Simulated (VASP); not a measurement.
All values below come from PBEsol GGA, VASP's PBE PAW potentials (set 64) (plane waves; VASP).

A VASP calculation is set up with these files.

INCAR:
```
ALGO  =  Normal
EDIFF  =  1E-7
ENCUT  =  520
GGA  =  PS
ISIF  =  2
ISMEAR  =  0
LASPH  =  .TRUE.
LCHARG  =  .FALSE.
LMAXMIX  =  4
LREAL  =  .FALSE.
LWAVE  =  .FALSE.
NELM  =  100
PREC  =  Accurate
SIGMA  =  0.05
SYSTEM  =  SrSe
```

File POSCAR:
```
SrSe
1
    0.0000000000     3.1637642926     3.1637642926
    3.1637642926     0.0000000000     3.1637642926
    3.1637642926     3.1637642926     0.0000000000
Sr Se
1 1
Direct
  0.0000000000   0.0000000000   0.0000000000
  0.5000000000   0.5000000000   0.5000000000
```

File KPOINTS:
```
Automatic mesh
0
Gamma
7 7 7
0 0 0
```

POTCAR, in this order: Sr_sv Se (PBE.64 set). Program: vasp_std.

Problem. What will the output report for the number of irreducible k-points (NKPTS), largest plane-wave count, number of space-group operations, FFT grid (NGX, NGY, NGZ)?

Solution. 
```json
{
 "number of irreducible k-points (NKPTS)": "20",
 "largest_plane_wave_count": "1729",
 "number_of_space_group_operations": "48",
 "FFT grid (NGX, NGY, NGZ)": "36 × 36 × 36"
}
```

The compound is SrSe in the rock salt structure. This cell is one point of a volume scan, at 1.06 of the reference volume.
